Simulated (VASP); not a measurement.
All values below come from PBEsol GGA, VASP's PBE PAW potentials (set 64) (plane waves; VASP 6.6.1).

VASP input:

### KPOINTS
```
Automatic mesh
0
Gamma
13 13 13
0 0 0
```

### POSCAR
```
Cr
1
    2.7553724263    -0.0000000000     0.0000000000
    0.0000000000     2.7553724263    -0.0000000000
   -0.0000000000     0.0000000000     2.7553724263
Cr
2
Direct
  0.0000000000   0.0000000000   0.0000000000
  0.5000000000   0.5000000000   0.5000000000
```

INCAR:
```
# general
SYSTEM   =  Cr
PREC     =  Accurate
ENCUT    =  500
LREAL    =  F
LASPH    =  T

# electronic loop
EDIFF    =  1E-6
NELM     =  100
ALGO     =  Normal
LMAXMIX  =  4

# smearing
ISMEAR   =  1
SIGMA    =  0.1

# functional
GGA      =  PS

# ions
IBRION   =  2
NSW      =  40
ISIF     =  3
EDIFFG   =  -0.02
PSTRESS  =  300

# output
LWAVE    =  F
LCHARG   =  F
```

POTCAR, in this order: Cr_pv (PBE.64 set). Program: vasp_std.

What will the output report for the number of irreducible k-points (NKPTS), largest plane-wave count, number of space-group operations, FFT grid (NGX, NGY, NGZ)?

The number of irreducible k-points (NKPTS) comes out as 84 and the largest plane-wave count is 540. The number of space-group operations is 48. The FFT grid (NGX, NGY, NGZ) comes out as 20 × 20 × 20.

The crystal is non-magnetic bcc Cr in its two-atom cubic cell. This run relaxes it under an external pressure of 30 GPa. Symmetry was kept, so distortions that lower it aren't found. The run is not spin-polarised, so no magnetic state was tried.
